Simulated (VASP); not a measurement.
All values below come from r2SCAN meta-GGA, VASP's PBE PAW potentials (set 64) (plane waves; VASP).

Gaps are without spin-orbit coupling.

**Question.** Order these crystals, each relaxed within the space group given (for ZrPbO3 that of its cubic high-temperature phase, not its ground state), by band gap, smallest first: ZrPbO3, Pm-3m (221); Fe2O3, R-3c (167); BN, F-43m (216); Mg4Te3S, Pmm2 (25).

**Answer.** Fe2O3, R-3c (167) (1.50 eV), Mg4Te3S, Pmm2 (25) (2.37 eV), ZrPbO3, Pm-3m (221) (2.84 eV), BN, F-43m (216) (4.98 eV)
